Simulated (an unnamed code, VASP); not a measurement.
# ZrSe2: VASP beside the unnamed code, part 2 of 2

One calculation is typed for both programs; each brings its own data sets. How far apart do they land? The cell is taken from a series of runs on this material, whose earlier steps may have relaxed, scaled, displaced or heated it; both programs get it as it stands.

VASP 6.6.1 and the unnamed code.

So far: The starting structure; the unnamed code: zone-centre phonons, LDA.

## Step 3: VASP: zone-centre phonons, LDA

Level of this step: LDA; plane waves and PAW (Zr_sv, Se) (VASP).

The same cell, functional (in two slightly different forms) and mesh now go to VASP, with its own data sets.

Lines of VASP's logs that name or quote its potential files are left out.

Contents of INCAR:

```
SYSTEM = ZrSe2
PREC = Accurate
ENCUT = 500
EDIFF = 1E-08
NELM = 120
ISMEAR = 0
SIGMA = 0.01
LREAL = .FALSE.
ALGO = Normal
GGA = PW92
NBANDS = 18
LASPH = .TRUE.
LORBIT = 11
LWAVE = .FALSE.
LCHARG = .FALSE.
ISIF = 2
IBRION = 8
GGA_COMPAT = .FALSE.
EFERMI = MIDGAP
NELMDL = -8
KPAR = 2
```

Contents of POSCAR:

```
ZrSe2
1.0
    3.5046869055      0.0000000000      0.0000000000
   -1.7523434528      3.1290184457      0.0000000000
    0.0000000000      0.0000000000     30.4600000000
Zr Se
1 2
Direct
    0.3358332886      0.6716665772      0.3282994091
    0.6654166890      0.3308333781      0.3837234180
    0.6654166890      0.3308333781      0.2728754002
```

Contents of KPOINTS:

```
Automatic mesh
0
Gamma
9 9 1
0 0 0
```

The projector-augmented-wave data sets are Zr_sv and Se (LDA family, release 64).

Run with:

```sh
mpirun -np 2 vasp_std
```

Numbers of over 12 decimals in the logs are rounded to 6 here.

Log:

```text
[banner, memory and clock lines left out]
running    2 mpi-ranks, on    1 nodes
 distrk:  each k-point on    1 cores,    2 groups
 distr:  one band on    1 cores,    1 groups

 POSCAR found type information on POSCAR ZrSe
 POSCAR found :  2 types and       3 ions
|                                                                             |
|               ----> ADVICE to this user running VASP <----                  |
|                                                                             |
|     You enforced a specific xc type in the INCAR file but a different       |
|     [... a line on the potential file left out ...]
|     I HOPE YOU KNOW WHAT YOU ARE DOING!                                     |
|                                                                             |

 LDA part: xc-table for (Slater(with rela. corr.)+PW92), standard interpolation
 POSCAR, INCAR and KPOINTS ok, starting setup
 FFT: planning ... GRIDC
 FFT: planning ... GRID_SOFT
 FFT: planning ... GRID
 WAVECAR not read
 entering main loop
       N       E                     dE             d eps       ncg     rms          rms(c)
DAV:   1     0.155683680738E+03    0.15568E+03   -0.99060E+03  1188   0.940E+02
DAV:   2    -0.385172060370E+01   -0.15954E+03   -0.15677E+03  1264   0.212E+02
DAV:   3    -0.219231944850E+02   -0.18071E+02   -0.17994E+02  1698   0.636E+01
DAV:   4    -0.224391404497E+02   -0.51595E+00   -0.51482E+00  1302   0.972E+00
DAV:   5    -0.224594553899E+02   -0.20315E-01   -0.20292E-01  1440   0.155E+00
DAV:   6    -0.224597203023E+02   -0.26491E-03   -0.26485E-03  1254   0.217E-01
DAV:   7    -0.224597274196E+02   -0.71173E-05   -0.71169E-05  1408   0.282E-02
DAV:   8    -0.224597275797E+02   -0.16015E-06   -0.16006E-06  1256   0.438E-03    0.149E+01
DAV:   9    -0.211581968293E+02    0.13015E+01   -0.51909E+00  1056   0.123E+01    0.635E+00
DAV:  10    -0.210432828100E+02    0.11491E+00   -0.89230E-01  1090   0.485E+00    0.247E+00
DAV:  11    -0.210174090533E+02    0.25874E-01   -0.16617E-01  1124   0.214E+00    0.470E-01
DAV:  12    -0.210154062180E+02    0.20028E-02   -0.11811E-02  1322   0.729E-01    0.209E-01
DAV:  13    -0.210150152265E+02    0.39099E-03   -0.28595E-03  1132   0.356E-01    0.725E-02
DAV:  14    -0.210150861336E+02   -0.70907E-04   -0.35125E-04  1092   0.129E-01    0.444E-02
[...]
DAV:  22    -0.210161435952E+02   -0.42444E-05   -0.96419E-08  1108   0.140E-03    0.654E-04
DAV:  23    -0.210161511694E+02   -0.75742E-05   -0.32248E-07   986   0.144E-03    0.405E-04
DAV:  24    -0.210161538280E+02   -0.26586E-05   -0.75334E-08  1086   0.872E-04    0.418E-04
DAV:  25    -0.210161552883E+02   -0.14602E-05   -0.34192E-08  1032   0.527E-04    0.203E-04
DAV:  26    -0.210161557045E+02   -0.41621E-06   -0.11868E-09   968   0.208E-04    0.560E-05
DAV:  27    -0.210161559758E+02   -0.27136E-06   -0.76651E-10   922   0.132E-04    0.471E-05
DAV:  28    -0.210161560351E+02   -0.59294E-07    0.74276E-10   828   0.846E-05    0.196E-05
DAV:  29    -0.210161560425E+02   -0.73337E-08    0.10066E-09   580   0.283E-05
   1 F= -.21016156E+02 E0= -.21016156E+02  d E =0.000000E+00
 Linear response reoptimize wavefunctions to high precision
DAV:   1    -0.210161560478E+02   -0.53401E-08    0.99971E-10   720   0.197E-05
DAV:   2    -0.210161560478E+02   -0.36380E-11    0.10328E-09   570   0.610E-06
DAV:   3    -0.210161560478E+02   -0.23647E-10    0.10317E-09   544   0.273E-06
 Linear response DOF=           6
 Linear response progress:
  Degree of freedom:   1/  6
       N       E                     dE             d eps       ncg     rms          rms(c)
RMM:   1    -0.687337011625E+00   -0.68734E+00    0.28888E+00  1663   0.137E+01
RMM:   2    -0.636153296767E+00    0.51184E-01   -0.18243E-01  2332   0.257E+00    0.214E-01
RMM:   3    -0.638215814252E+00   -0.20625E-02   -0.36942E-02  2648   0.753E-01    0.884E-02
RMM:   4    -0.640506930505E+00   -0.22911E-02   -0.73480E-03  3335   0.264E-01    0.516E-02
RMM:   5    -0.640802379694E+00   -0.29545E-03   -0.58011E-04  3307   0.875E-02    0.146E-02
RMM:   6    -0.640756930941E+00    0.45449E-04   -0.85038E-05  3403   0.378E-02    0.189E-03
RMM:   7    -0.640734957887E+00    0.21973E-04   -0.23921E-05  3437   0.183E-02    0.155E-03
[...]
N       E                     dE             d eps       ncg     rms          rms(c)
RMM:   1    -0.691302152837E+00   -0.69130E+00    0.28974E+00  1032   0.138E+01
RMM:   2    -0.639802142749E+00    0.51500E-01   -0.18300E-01  1423   0.258E+00    0.211E-01
RMM:   3    -0.641863128536E+00   -0.20610E-02   -0.37030E-02  1589   0.757E-01    0.869E-02
RMM:   4    -0.644063466669E+00   -0.22003E-02   -0.68601E-03  2025   0.266E-01    0.502E-02
RMM:   5    -0.644416998233E+00   -0.35353E-03   -0.71357E-04  2003   0.913E-02    0.157E-02
RMM:   6    -0.644373146549E+00    0.43852E-04   -0.10183E-04  2079   0.393E-02    0.191E-03
RMM:   7    -0.644350163292E+00    0.22983E-04   -0.26894E-05  2123   0.182E-02    0.164E-03
RMM:   8    -0.644343834115E+00    0.63292E-05   -0.12548E-05  2201   0.102E-02    0.988E-04
RMM:   9    -0.644348281246E+00   -0.44471E-05   -0.60618E-06  2118   0.617E-03    0.159E-04
RMM:  10    -0.644350214150E+00   -0.19329E-05   -0.41430E-06  2235   0.390E-03    0.209E-04
[...]
RMM:   9    -0.814545750005E+00   -0.49098E-05    0.35145E-05  1924   0.479E-03    0.893E-04
RMM:  10    -0.814544111990E+00    0.16380E-05    0.13233E-05  1945   0.341E-03    0.432E-04
RMM:  11    -0.814538691178E+00    0.54208E-05    0.69678E-06  1936   0.296E-03    0.341E-04
RMM:  12    -0.814540372895E+00   -0.16817E-05    0.51004E-06  1980   0.185E-03    0.119E-04
RMM:  13    -0.814540382761E+00   -0.98665E-08    0.33019E-06  1994   0.150E-03    0.553E-05
RMM:  14    -0.814539846872E+00    0.53589E-06    0.77605E-06  1913   0.123E-03    0.230E-05
RMM:  15    -0.814539637858E+00    0.20901E-06    0.54985E-06  1993   0.103E-03    0.251E-05
RMM:  16    -0.814539312299E+00    0.32556E-06    0.21041E-06  1967   0.871E-04    0.207E-05
RMM:  17    -0.814539172068E+00    0.14023E-06    0.43794E-07  2023   0.732E-04    0.235E-05
 first order change of Fermi-energy  -0.33641E-04
 force on displaced ion       1 direction 3 :  -0.000   0.001 -15.274
 Linear response progress:
  Degree of freedom:   4/  6
       N       E                     dE             d eps       ncg     rms          rms(c)
RMM:   1    -0.830147454549E-01   -0.83015E-01   -0.22335E-02  3726   0.130E+00
RMM:   2    -0.770583519961E-01    0.59564E-02   -0.72372E-03  2841   0.390E-01    0.952E-02
RMM:   3    -0.773751965050E-01   -0.31684E-03   -0.79493E-04  3101   0.129E-01    0.527E-02
RMM:   4    -0.777819771593E-01   -0.40678E-03   -0.28131E-04  3076   0.763E-02    0.975E-03
RMM:   5    -0.777867696746E-01   -0.47925E-05   -0.80380E-05  3482   0.311E-02    0.527E-03
RMM:   6    -0.777897259790E-01   -0.29563E-05   -0.15877E-05  3566   0.130E-02    0.270E-03
RMM:   7    -0.777950982659E-01   -0.53723E-05   -0.36208E-06  3583   0.589E-03    0.167E-03
RMM:   8    -0.777970640795E-01   -0.19658E-05   -0.12624E-06  3615   0.291E-03    0.354E-04
RMM:   9    -0.777976604045E-01   -0.59632E-06    0.64874E-06  3667   0.138E-03    0.242E-04
RMM:  10    -0.777976706820E-01   -0.10278E-07   -0.14962E-06  3758   0.688E-04    0.824E-05
RMM:  11    -0.777977069718E-01   -0.36290E-07    0.25485E-06  3821   0.347E-04    0.657E-05
RMM:  12    -0.777976317729E-01    0.75199E-07   -0.51334E-07  3726   0.183E-04    0.863E-06
RMM:  13    -0.777976355106E-01   -0.37377E-08    0.66607E-07  3843   0.964E-05    0.731E-06
RMM:  14    -0.777976513100E-01   -0.15799E-07   -0.12714E-07  3749   0.525E-05    0.654E-06
RMM:  15    -0.777976532745E-01   -0.19644E-08    0.21177E-07  3777   0.281E-05    0.405E-06
RMM:  16    -0.777976533459E-01   -0.71463E-10   -0.44080E-08  3629   0.154E-05    0.333E-06
 first order change of Fermi-energy  -0.94651E-05
 force on displaced ion       2 direction 1 :  -2.293   0.030  -0.003
 Linear response progress:
  Degree of freedom:   5/  6
       N       E                     dE             d eps       ncg     rms          rms(c)
RMM:   1    -0.841998593060E-01   -0.84200E-01   -0.22342E-02  2294   0.131E+00
RMM:   2    -0.778903316407E-01    0.63095E-02   -0.72132E-03  1750   0.387E-01    0.958E-02
RMM:   3    -0.781833936162E-01   -0.29306E-03   -0.84423E-04  1908   0.132E-01    0.531E-02
RMM:   4    -0.785787488736E-01   -0.39536E-03   -0.27883E-04  1862   0.765E-02    0.981E-03
RMM:   5    -0.785781459789E-01    0.60289E-06   -0.84292E-05  2129   0.319E-02    0.536E-03
RMM:   6    -0.785806722528E-01   -0.25263E-05   -0.15150E-05  2174   0.133E-02    0.268E-03
RMM:   7    -0.785864143653E-01   -0.57421E-05   -0.21969E-06  2199   0.596E-03    0.170E-03
RMM:   8    -0.785886956697E-01   -0.22813E-05   -0.66377E-07  2174   0.292E-03    0.398E-04
RMM:   9    -0.785890079752E-01   -0.31231E-06    0.51813E-06  2275   0.139E-03    0.299E-04
RMM:  10    -0.785892157443E-01   -0.20777E-06   -0.11277E-06  2265   0.707E-04    0.532E-05
RMM:  11    -0.785892777917E-01   -0.62047E-07    0.19385E-06  2327   0.362E-04    0.333E-05
RMM:  12    -0.785892595828E-01    0.18209E-07   -0.39913E-07  2360   0.184E-04    0.918E-06
RMM:  13    -0.785892426728E-01    0.16910E-07    0.48483E-07  2254   0.973E-05    0.116E-05
RMM:  14    -0.785892211986E-01    0.21474E-07   -0.13502E-07  2287   0.541E-05    0.802E-06
RMM:  15    -0.785892581986E-01   -0.37000E-07    0.93451E-08  2115   0.374E-05    0.104E-05
RMM:  16    -0.785892529381E-01    0.52604E-08    0.39255E-09  2278   0.203E-05    0.468E-06
 first order change of Fermi-energy  -0.31163E+00
 force on displaced ion       2 direction 2 :   0.000  -3.016   0.100
 Linear response progress:
  Degree of freedom:   6/  6
       N       E                     dE             d eps       ncg     rms          rms(c)
RMM:   1    -0.130552754844E+00   -0.13055E+00   -0.15415E-02  2297   0.133E+00
RMM:   2    -0.122702112883E+00    0.78506E-02   -0.79034E-03  1746   0.396E-01    0.196E-01
RMM:   3    -0.122589032538E+00    0.11308E-03   -0.89243E-04  1744   0.147E-01    0.134E-01
RMM:   4    -0.122615088811E+00   -0.26056E-04   -0.38038E-04  1893   0.786E-02    0.571E-02
RMM:   5    -0.122660381758E+00   -0.45293E-04   -0.11144E-04  1952   0.427E-02    0.832E-03
RMM:   6    -0.122634145731E+00    0.26236E-04   -0.40002E-05  2111   0.207E-02    0.431E-03
RMM:   7    -0.122629711903E+00    0.44338E-05   -0.12027E-05  2171   0.984E-03    0.188E-03
RMM:   8    -0.122631458223E+00   -0.17463E-05   -0.47969E-06  2167   0.455E-03    0.628E-04
RMM:   9    -0.122632704151E+00   -0.12459E-05   -0.21151E-06  2213   0.214E-03    0.268E-04
RMM:  10    -0.122632804252E+00   -0.10010E-06    0.35648E-06  2224   0.105E-03    0.157E-04
RMM:  11    -0.122632889641E+00   -0.85389E-07    0.58053E-07  2094   0.623E-04    0.924E-05
RMM:  12    -0.122633018283E+00   -0.12864E-06    0.45906E-07  2154   0.396E-04    0.658E-05
RMM:  13    -0.122633509902E+00   -0.49162E-06   -0.19819E-07  2011   0.347E-04    0.535E-05
RMM:  14    -0.122633629773E+00   -0.11987E-06   -0.61364E-08  2171   0.190E-04    0.290E-05
RMM:  15    -0.122633728944E+00   -0.99171E-07   -0.89864E-08  2148   0.111E-04    0.104E-05
RMM:  16    -0.122633767478E+00   -0.38534E-07    0.10874E-07  2173   0.705E-05    0.992E-06
RMM:  17    -0.122633789349E+00   -0.21871E-07   -0.75742E-08  2050   0.502E-05    0.645E-06
RMM:  18    -0.122633810217E+00   -0.20868E-07   -0.76043E-08  2197   0.266E-05    0.313E-06
RMM:  19    -0.122633822380E+00   -0.12163E-07    0.20535E-08  1932   0.203E-05    0.216E-06
RMM:  20    -0.122633820520E+00    0.18599E-08    0.30690E-08  2077   0.113E-05    0.993E-07
 first order change of Fermi-energy   0.88483E+00
 force on displaced ion       2 direction 3 :  -0.000   0.146 -10.837
 Linear response finished
```

OUTCAR, selected parts (step 3):

```text
ion  position               nearest neighbor table
   1  0.336  0.672  0.328-   3 2.66   2 2.66   3 2.66   2 2.66   3 2.67   2 2.67
   2  0.665  0.331  0.384-   1 2.66   1 2.66   1 2.67
   3  0.665  0.331  0.273-   1 2.66   1 2.66   1 2.67

  LATTYP: Found a base centered orthorhombic cell.
 ALAT       =     3.5046869055
 B/A-ratio  =     1.7856193892
 C/A-ratio  =     8.6912185942

 Subroutine GETGRP returns: Found  4 space group operations
 (whereof  2 operations were pure point group operations)

The static configuration has the point symmetry C_1h.
 The point group associated with its full space group is C_2v.

 Found     25 irreducible k-points:

   k-points           NKPTS =     25   k-points in BZ     NKDIM =     25   number of bands    NBANDS=     18

   dimension x,y,z NGX =    28 NGY =   28 NGZ =  224
   dimension x,y,z NGXF=    56 NGYF=   56 NGZF=  448

   ENCUT  =  500.0 eV  36.75 Ry    6.06 a.u.   6.39  6.54 55.54*2*pi/ulx,y,z

   NELECT =      24.0000    total number of electrons

 k-points in reciprocal lattice and weights: Automatic mesh
   0.00000000  0.00000000  0.00000000       0.012
   0.11111111  0.00000000  0.00000000       0.049
   0.22222222  0.00000000  0.00000000       0.049
   0.33333333  0.00000000  0.00000000       0.049
   0.44444444  0.00000000  0.00000000       0.049
   0.00000000  0.11111111  0.00000000       0.025
   0.11111111  0.11111111  0.00000000       0.049
   0.22222222  0.11111111  0.00000000       0.049
   0.33333333  0.11111111  0.00000000       0.049
[...]
0.00000000  0.44444444  0.00000000       0.025
   0.11111111  0.44444444  0.00000000       0.025

 average (electrostatic) potential at core
       1 -87.1241       2 -67.2100       3 -67.2100

  Total        1.8030125      0.6941867      0.1099757     -0.0000000      0.0000000      0.0000000
  in kB        8.6481274      3.3296579      0.5274971     -0.0000000      0.0000000      0.0000000
  external PRESSURE =       4.1684275 kB  Pullay stress =       0.0000000 kB

  energy-cutoff  :      500.00
  volume of cell :      334.03
      direct lattice vectors                 reciprocal lattice vectors
     3.504686905  0.000000000  0.000000000     0.285332193  0.159794520  0.000000000
    -1.752343453  3.129018446  0.000000000     0.000000000  0.319589040  0.000000000
     0.000000000  0.000000000 30.460000000     0.000000000  0.000000000  0.032829941

 POSITION                                       TOTAL-FORCE (eV/Angst)
 -----------------------------------------------------------------------------------
     -0.00000      2.10166     10.00000        -0.000000      0.001801      0.000000
      1.75234      1.03518     11.68822         0.000000     -0.000901      0.035454
      1.75234      1.03518      8.31178         0.000000     -0.000901     -0.035454
 -----------------------------------------------------------------------------------
    total drift:                               -0.000000     -0.000098      0.000001

 Eigenvectors and eigenvalues of the dynamical matrix
 ----------------------------------------------------

   1 f  =    8.035445 THz    50.488188 2PiTHz  268.033582 cm-1    33.231914 meV
             X         Y         Z           dx          dy          dz
     -0.000000  2.101657 10.000000     0.000000   -0.000000   -0.796089
      1.752343  1.035184 11.688215     0.000000   -0.007762    0.427856
      1.752343  1.035184  8.311785    -0.000000    0.007762    0.427856

   2 f  =    6.595083 THz    41.438131 2PiTHz  219.988300 cm-1    27.275061 meV
             X         Y         Z           dx          dy          dz
     -0.000000  2.101657 10.000000    -0.000000    0.063992   -0.000000
      1.752343  1.035184 11.688215     0.000000   -0.034067    0.704835
      1.752343  1.035184  8.311785     0.000000   -0.034067   -0.704835

   3 f  =    5.964729 THz    37.477496 2PiTHz  198.961934 cm-1    24.668125 meV
             X         Y         Z           dx          dy          dz
     -0.000000  2.101657 10.000000    -0.000000    0.793452    0.000000
      1.752343  1.035184 11.688215     0.000000   -0.426625   -0.056639
      1.752343  1.035184  8.311785     0.000000   -0.426625    0.056639

   4 f  =    5.325497 THz    33.461082 2PiTHz  177.639446 cm-1    22.024474 meV
             X         Y         Z           dx          dy          dz
     -0.000000  2.101657 10.000000    -0.796124   -0.000000    0.000000
      1.752343  1.035184 11.688215     0.427894    0.000000    0.000000
      1.752343  1.035184  8.311785     0.427894    0.000000   -0.000000

   5 f  =    2.368348 THz    14.880768 2PiTHz   78.999579 cm-1     9.794695 meV
             X         Y         Z           dx          dy          dz
     -0.000000  2.101657 10.000000    -0.000000    0.000000   -0.008659
      1.752343  1.035184 11.688215    -0.000000    0.707064    0.004772
      1.752343  1.035184  8.311785     0.000000   -0.707064    0.004772

   6 f  =    1.951482 THz    12.261520 2PiTHz   65.094418 cm-1     8.070676 meV
             X         Y         Z           dx          dy          dz
     -0.000000  2.101657 10.000000     0.000000    0.000000   -0.000000
      1.752343  1.035184 11.688215     0.707107    0.000000    0.000000
      1.752343  1.035184  8.311785    -0.707107   -0.000000    0.000000

   7 f/i=    0.000202 THz     0.001272 2PiTHz    0.006751 cm-1     0.000837 meV
             X         Y         Z           dx          dy          dz
     -0.000000  2.101657 10.000000     0.605133   -0.000000    0.000000
      1.752343  1.035184 11.688215     0.562945   -0.000000    0.000000
      1.752343  1.035184  8.311785     0.562945   -0.000000    0.000000

   8 f/i=    0.000345 THz     0.002169 2PiTHz    0.011517 cm-1     0.001428 meV
             X         Y         Z           dx          dy          dz
     -0.000000  2.101657 10.000000     0.000000   -0.000000   -0.605118
      1.752343  1.035184 11.688215     0.000000    0.000094   -0.562953
      1.752343  1.035184  8.311785     0.000000   -0.000094   -0.562953

   9 f/i=    0.002763 THz     0.017360 2PiTHz    0.092160 cm-1     0.011426 meV
             X         Y         Z           dx          dy          dz
     -0.000000  2.101657 10.000000     0.000000    0.605259   -0.000000
      1.752343  1.035184 11.688215     0.000000    0.562877   -0.000270
      1.752343  1.035184  8.311785     0.000000    0.562877    0.000270

 ELASTIC MODULI CONTR FROM IONIC RELAXATION (kBar)
 Direction    XX          YY          ZZ          XY          YZ          ZX
 --------------------------------------------------------------------------------
 XX         -65.5584    -16.7388   -118.4652      0.0000      0.0000      0.0000
 YY         -16.7388    -55.6683   -122.9914      0.0000     -0.0000      0.0000
 ZZ        -118.4652   -122.9914   -381.4306      0.0000      0.0000      0.0000
 XY           0.0000      0.0000      0.0000    -38.5513     -0.0000      0.0000
 YZ           0.0000     -0.0000      0.0000     -0.0000    -52.9055      0.0000
 ZX           0.0000      0.0000      0.0000      0.0000      0.0000    -24.1335
 --------------------------------------------------------------------------------
```

## Step 4: Comparison

Known differences besides the potentials themselves: fixed occupations in the unnamed code, narrow Gaussian smearing in VASP; the unnamed code cuts the interaction across the vacuum, VASP repeats the sheet without a dipole correction; the data sets hold 44 valence electrons in the unnamed code (on its PAW soft_1 files) and 24 in VASP; the cutoff is 420 eV in the unnamed code and 500 eV in VASP; VASP's log shows a relativistic correction to its local exchange, the unnamed code's none. Total energies have different zeros and are not compared.

Compared:

| quantity | unnamed code | VASP | difference |
| --- | --- | --- | --- |
| optical mode 1 (cm⁻¹) | 64.5 | 65.1 | -0.93 % |
| optical mode 2 (cm⁻¹) | 78.4 | 79.0 | -0.80 % |
| optical mode 3 (cm⁻¹) | 176.6 | 177.6 | -0.57 % |
| optical mode 4 (cm⁻¹) | 197.9 | 199.0 | -0.54 % |
| optical mode 5 (cm⁻¹) | 219.2 | 220.0 | -0.34 % |
| optical mode 6 (cm⁻¹) | 267.9 | 268.0 | -0.06 % |

Modes are paired by rising frequency, not by their patterns, so a pair may set unlike modes beside each other; they are those without the splitting of longitudinal modes. Where the cell holds vacuum, a pressure given here is an average over it and none of the material.

## Step 5: Summary of results

```
r.m.s. difference of the optical zone-centre modes, each program's sorted by frequency (zone-centre phonons, LDA) : 0.77 cm⁻¹
difference in optical mode 1 (zone-centre phonons, LDA)                                                           : -0.9 %
```

What this shows: The r.m.s. difference of the optical zone-centre modes, each program's sorted by frequency is 0.77 cm⁻¹ (zone-centre phonons, LDA). The data sets hold unlike numbers of valence electrons (44 in the unnamed code and 24 in VASP), so part of the differences may come from the potentials. Among the rows given in per cent, the largest difference of the zone-centre phonons, LDA pair is in optical mode 1, -0.9 %. How closely two codes agree says nothing of how well the functional describes the real material.

[Lines on the potential files, build, host, timing and source positions are cut from VASP's logs without a mark.]

[Logs are printed without paths, hosts, clocks, repeated set-up lines and the standing remarks that a program may print on its own settings, such as how far it seeks lower states.]

[Hosts, paths, dates, database ids (printed as entryN), source tags and the programs' standing remarks are cut or masked in the printed files.]

[VASP runs that did not converge can be left out without a line of their own.]
